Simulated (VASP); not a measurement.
# LuP (Fm-3m) in VASP: notebook, part 2 of 2

VASP 6.6.1.

## (5) Single point, PBEsol (20.62 Å³/atom)

This run uses another cell than the first one, of 20.62 Å³/atom.

INCAR reads:

```
SYSTEM = LuP
ALGO = Normal ; EDIFF = 1E-6
ENCUT = 520 ; GGA = PS
ISIF = 2 ; ISMEAR = 0
LASPH = .TRUE. ; LCHARG = .TRUE.
LELF = .TRUE. ; LREAL = .FALSE.
LVHAR = .TRUE. ; LWAVE = .FALSE.
NBANDS = 22 ; NELM = 60
PREC = Accurate ; SIGMA = 0.05
```

KPOINTS reads:

```
k-points
0
G
  10 10 10
  0 0 0
```

POSCAR reads:

```
LuP
1.0
    0.0000000000      2.7422890383      2.7422890383
    2.7422890383      0.0000000000      2.7422890383
    2.7422890383      2.7422890383      0.0000000000
Lu P
1 1
Direct
    0.5000000000      0.5000000000      0.5000000000
    0.0000000000      0.0000000000      0.0000000000
```

Potentials or basis: VASP PAW PBE potentials, release 64 (Lu, P).

Started as:

```sh
> cat potpaw_PBE.64/Lu/POTCAR potpaw_PBE.64/P/POTCAR > POTCAR
> mpirun -np 1 vasp_std > vasp.out
```

OUTCAR:

```text
SYSTEM = LuP
   EDIFF = 1E-6
   ENCUT = 520
   GGA = PS
   ISIF = 2
   ISMEAR = 0
   LASPH = .TRUE.
   LREAL = .FALSE.
   NELM = 60
   PREC = Accurate

 ion  position               nearest neighbor table
   1  0.500  0.500  0.500-   2 2.74   2 2.74   2 2.74   2 2.74   2 2.74   2 2.74
   2  0.000  0.000  0.000-   1 2.74   1 2.74   1 2.74   1 2.74   1 2.74   1 2.74

  LATTYP: Found a face centered cubic cell.
 ALAT       =     5.4845780766

  Lattice vectors:

 A1 = (   0.0000000000,   2.7422890383,   2.7422890383)
 A2 = (   2.7422890383,   0.0000000000,   2.7422890383)
 A3 = (   2.7422890383,   2.7422890383,   0.0000000000)

Analysis of symmetry for initial positions (statically):
=====================================================================
 Subroutine PRICEL returns:
 Original cell was already a primitive cell.

 Routine SETGRP: Setting up the symmetry group for a
 face centered cubic supercell.

 Subroutine GETGRP returns: Found 48 space group operations
 (whereof 48 operations were pure point group operations)
 out of a pool of 48 trial point group operations.

The static configuration has the point symmetry O_h .

Analysis of symmetry for dynamics (positions and initial velocities):
=====================================================================
 Subroutine PRICEL returns:
 Original cell was already a primitive cell.

 Routine SETGRP: Setting up the symmetry group for a
 face centered cubic supercell.

 Subroutine GETGRP returns: Found 48 space group operations
 (whereof 48 operations were pure point group operations)
 out of a pool of 48 trial point group operations.

The dynamic configuration has the point symmetry O_h .

 Subroutine INISYM returns: Found 48 space group operations
 (whereof 48 operations are pure point group operations),
 and found     1 'primitive' translations

----------------------------------------------------------------------------------------

                                     Primitive cell

  volume of cell :      41.2448

  direct lattice vectors                    reciprocal lattice vectors
     0.000000000  2.742289038  2.742289038    -0.182329431  0.182329431  0.182329431
     2.742289038  0.000000000  2.742289038     0.182329431 -0.182329431  0.182329431
     2.742289038  2.742289038  0.000000000     0.182329431  0.182329431 -0.182329431

  length of vectors
     3.878182350  3.878182350  3.878182350     0.315803838  0.315803838  0.315803838

  position of ions in fractional coordinates (direct lattice)
     0.500000000  0.500000000  0.500000000
     0.000000000  0.000000000  0.000000000

  ion indices of the primitive-cell ions
   primitive index   ion index
                 1           1
                 2           2

----------------------------------------------------------------------------------------

 KPOINTS: k-points

Automatic generation of k-mesh.
 Grid dimensions read from file:
 generate k-points for:   10   10   10

 Generating k-lattice:

  Cartesian coordinates                     Fractional coordinates (reciprocal lattice)
    -0.018232943  0.018232943  0.018232943     0.100000000  0.000000000  0.000000000
     0.018232943 -0.018232943  0.018232943     0.000000000  0.100000000  0.000000000
     0.018232943  0.018232943 -0.018232943     0.000000000  0.000000000  0.100000000

  Length of vectors
     0.031580384  0.031580384  0.031580384

  Shift w.r.t. Gamma in fractional coordinates (k-lattice)
     0.000000000  0.000000000  0.000000000

 Subroutine IBZKPT returns following result:
 ===========================================

 Found     47 irreducible k-points:

 Following reciprocal coordinates:
            Coordinates               Weight
  0.000000  0.000000  0.000000      1.000000
  0.100000  0.000000  0.000000      8.000000
  0.200000  0.000000  0.000000      8.000000
  0.300000  0.000000  0.000000      8.000000
  0.400000  0.000000  0.000000      8.000000
  0.500000  0.000000  0.000000      4.000000
[... 16 lines left out ...]
  0.300000  0.300000  0.000000      6.000000
  0.400000  0.300000  0.000000     24.000000
 [... further k-points ...]
   k-points           NKPTS =     47   k-points in BZ     NKDIM =     47   number of bands    NBANDS=     22
   number of dos      NEDOS =    301   number of ions     NIONS =      2
   total plane-waves  NPLWV =  27000
   dimension x,y,z NGX =    30 NGY =   30 NGZ =   30
   dimension x,y,z NGXF=    60 NGYF=   60 NGZF=   60
   ions per type =               1   1
   NGX,Y,Z   is equivalent  to a cutoff of  12.86, 12.86, 12.86 a.u.
   NGXF,Y,Z  is equivalent  to a cutoff of  25.72, 25.72, 25.72 a.u.
 SYSTEM =  LuP
   PREC   = accura    normal or accurate (medium, high low for compatibility)
   ISTART =      0    job   : 0-new  1-cont  2-samecut
   ICHARG =      2    charge: 1-file 2-atom 10-const
   ISPIN  =      1    spin polarized calculation?
   LNONCOLLINEAR =      F non collinear calculations
   LSORBIT =      F    spin-orbit coupling
   LASPH  =      T    aspherical Exc in radial PAW
   ENCUT  =  520.0 eV  38.22 Ry    6.18 a.u.   7.21  7.21  7.21*2*pi/ulx,y,z
   NELM   =     60;   NELMIN=  2; NELMDL= -5     # of ELM steps
   EDIFF  = 0.1E-05   stopping-criterion for ELM
   LREAL  =      F    real-space projection
   EDIFFG = 0.1E-04   stopping-criterion for IOM
   NSW    =      0    number of steps for IOM
   IBRION =     -1    ionic relax: 0-MD 1-quasi-New 2-CG
   NFREE  =      0    steps in history (QN), initial steepest desc. (CG)
   ISIF   =      2    stress and relaxation
   ISYM   =      2    0-nonsym 1-usesym 2-fastsym
   POTIM  = 0.5000    time-step for ionic-motion
   TEBEG  =    0.0;   TEEND  =   0.0 temperature during run
   PSTRESS=    0.0 pullay stress
   NELECT =      30.0000    total number of electrons
   NUPDOWN=      -1.0000    fix difference up-down
   EMIN   =  10.00;   EMAX   =-10.00  energy-range for DOS
   EFERMI =   0.00;   METHOD = LEGACY
   ISMEAR =     0;   SIGMA  =   0.05  broadening in eV -4-tet -1-fermi 0-gaus
   EFERMI_NEDOS =   21; number of points for ismear=-14 and -15
   IALGO  =     38    algorithm
   IMIX   =      4    mixing-type and parameters
     AMIX     =   0.40;   BMIX     =  1.00
     AMIX_MAG =   1.60;   BMIX_MAG =  1.00
  volume/ion in A,a.u.               =      20.62       139.17
  Fermi-wavevector in a.u.,A,eV,Ry     =   1.472285  2.782216 29.492321  2.167624
  Thomas-Fermi vector in A             =   2.587319
   LORBIT       =      0    0 simple, 1 ext, 2 COOP (PROOUT), +10 PAW based schemes
   GGA     = PS    functional components
   LHFCALC =     F    Hartree Fock is set to
   AEXX    =    0.0000 exact exchange contribution
   IVDW    =     0    specifies the selected vdW correction
   LEPSILON=     F    determine dielectric tensor
   LRPA    =     F    only Hartree local field effects (RPA)
 non-spin polarized calculation
 Gauss-broadening in eV      SIGMA  =   0.05
  energy-cutoff  :      520.00
  volume of cell :       41.24
 maximum number of plane-waves:      1123
 NGX is ok and might be reduce to    30
   NGX = 15   NGY = 15   NGZ = 15

 number of electron      30.0000005 magnetization

 Free energy of the ion-electron system (eV)
  ---------------------------------------------------
  ext. energy  EPLUGINS =         0.00000000
  ---------------------------------------------------
  free energy    TOTEN  =       -13.90732971 eV

  energy without entropy =      -13.90689854  energy(sigma->0) =      -13.90711412

 E-fermi :   4.2028     XC(G=0): -11.1989

 val. band max:        4.1581670890   @ k =   0.1000   0.0000   0.0000
 cond. band min:       4.2477530403   @ k =   0.1000   0.1000   0.0000
 fundamental gap:      0.0895859513
 Fermi energy:         4.2027508743

 k-point     1 :       0.0000    0.0000    0.0000
  band No.  band energies     occupation
      1     -51.4358      2.00000
      2     -22.0616      2.00000
      3     -22.0616      2.00000
      4     -22.0616      2.00000
      5      -6.9997      2.00000
      6      -0.2903      2.00000
[... 14 lines left out ...]
     21       8.6314      0.00000
     22      12.9070      0.00000
[... 552 lines left out ...]
  band No.  band energies     occupation
      1     -51.4292      2.00000
      2     -22.2049      2.00000
      3     -22.1201      2.00000
      4     -22.1143      2.00000
      5      -5.5585      2.00000
      6      -0.2711      2.00000
[... 14 lines left out ...]
     21      11.2414      0.00000
     22      14.3969      0.00000

 [... further k-points ...]

------------------------ aborting loop because EDIFF is reached ----------------------------------------

  FORCE on cell =-STRESS in cart. coord.  units (eV):
  Direction    XX          YY          ZZ          XY          YZ          ZX
  --------------------------------------------------------------------------------------
  -------------------------------------------------------------------------------------
  Total       -0.3972542     -0.3972542     -0.3972542      0.0000000     -0.0000000      0.0000000
  in kB      -15.4315461    -15.4315461    -15.4315461      0.0000000     -0.0000000      0.0000000
  external PRESSURE =     -15.4315461 kB  Pullay stress =       0.0000000 kB

 VOLUME and BASIS-vectors are now :
 -----------------------------------------------------------------------------
  energy-cutoff  :      520.00
  volume of cell :       41.24
      direct lattice vectors                 reciprocal lattice vectors
     0.000000000  2.742289038  2.742289038    -0.182329431  0.182329431  0.182329431
     2.742289038  0.000000000  2.742289038     0.182329431 -0.182329431  0.182329431
     2.742289038  2.742289038  0.000000000     0.182329431  0.182329431 -0.182329431

 POSITION                                       TOTAL-FORCE (eV/Angst)
 -----------------------------------------------------------------------------------
      2.74229      2.74229      2.74229         0.000000      0.000000      0.000000
      0.00000      0.00000      0.00000        -0.000000     -0.000000      0.000000
 -----------------------------------------------------------------------------------
    total drift:                                0.000000     -0.000000      0.000000

  FREE ENERGIE OF THE ION-ELECTRON SYSTEM (eV)
  ---------------------------------------------------
  free  energy   TOTEN  =       -13.9073297091 eV

  energy  without entropy=      -13.9068985371  energy(sigma->0) =      -13.90711412
```

OSZICAR:

```text
N       E                     dE             d eps       ncg     rms          rms(c)
DAV:   1     0.129561183863E+03    0.12956E+03   -0.12018E+04  2806   0.424E+03
DAV:   2    -0.123890425254E+01   -0.13080E+03   -0.12485E+03  2340   0.482E+02
DAV:   3    -0.138701695076E+02   -0.12631E+02   -0.12453E+02  3008   0.853E+01
DAV:   4    -0.143927424129E+02   -0.52257E+00   -0.51823E+00  2918   0.149E+01
DAV:   5    -0.144110866152E+02   -0.18344E-01   -0.18334E-01  2832   0.241E+00    0.664E+00
DAV:   6    -0.139392701078E+02    0.47182E+00   -0.10168E+00  3528   0.419E+01    0.363E+00
DAV:   7    -0.139123344057E+02    0.26936E-01   -0.30827E-01  2564   0.386E+00    0.154E+00
DAV:   8    -0.139071638180E+02    0.51706E-02   -0.32508E-02  3442   0.213E+00    0.242E-01
DAV:   9    -0.139072199455E+02   -0.56128E-04   -0.18571E-03  3222   0.656E-01    0.104E-01
DAV:  10    -0.139073167032E+02   -0.96758E-04   -0.20883E-04  2760   0.107E-01    0.383E-02
DAV:  11    -0.139073297094E+02   -0.13006E-04   -0.29715E-05  3280   0.577E-02    0.760E-03
DAV:  12    -0.139073297091E+02    0.38199E-09   -0.15278E-06  1996   0.194E-02
   1 F= -.13907330E+02 E0= -.13907114E+02  d E =-.431172E-03
```

stdout:

```text
POSCAR found type information on POSCAR LuP
 POSCAR found :  2 types and       2 ions
 scaLAPACK will be used
 -----------------------------------------------------------------------------
|                                                                             |
|                                                                             |
|     You enforced a specific xc type in the INCAR file but a different       |
|     I HOPE YOU KNOW WHAT YOU ARE DOING!                                     |
|                                                                             |
 -----------------------------------------------------------------------------

 LDA part: xc-table for (Slater+PW92), standard interpolation
 POSCAR, INCAR and KPOINTS ok, starting setup
 FFT: planning ... GRIDC
 FFT: planning ... GRID_SOFT
 FFT: planning ... GRID
 WAVECAR not read
 entering main loop
```

It took 51 s on 1 thread of Intel Xeon Platinum 8259CL at 2.50GHz (Skylake/Cascade Lake), shared host; peak memory 0.2 GiB.

What came out:

```
Free energy            : -13.9073 eV
Pressure               : -1.5 GPa
Band gap on the k mesh : zero (bands 15 and 16 overlap by 1.33 eV)
```

Levels at points of the mesh, in eV from the Fermi level:
```
           k point  band 13  band 14  band 15  band 16  band 17  band 18
(0.00, 0.00, 0.00)     0.61     0.61     0.61     1.51     1.51     1.51
(0.50, 0.00, 0.00)    -4.36    -2.21    -2.21     4.00     4.75     4.75
(0.50, 0.50, 0.00)    -3.20    -0.78    -0.78    -0.72     3.30     3.71
```

Caveat: the PAW data sets were made with another functional, which shifts forces and pressure a little; spin-orbit coupling is left out, which moves the levels of the heavy elements.

## (6) Summary

```csv
cell,gap on the mesh (eV),pressure (GPa)
"a = 3.801 Å, angles 60.0°, 2 atoms",none,4.5
"a = 3.827 Å, angles 60.0°, 2 atoms",none,2.3
"a = 3.853 Å, angles 60.0°, 2 atoms",none,0.3
"a = 3.878 Å, angles 60.0°, 2 atoms",none,-1.5
```

Alike in all rows: task single point; level PBEsol; potentials or basis VASP PAW PBE potentials, release 64 (Lu, P); no spin polarisation; k mesh 10 × 10 × 10; cutoff (eV) 520; smearing gaussian 0.05 eV.

Caveats: the PAW data sets were made with another functional, which shifts forces and pressure a little; spin-orbit coupling is left out, which moves the levels of the heavy elements; the cell stands under pressure (at least some runs).

Total energies depend on the potentials used, so only differences within one code and one set of settings carry meaning.

The gap in the log of VASP goes by the Fermi energy; the results here count the filled bands.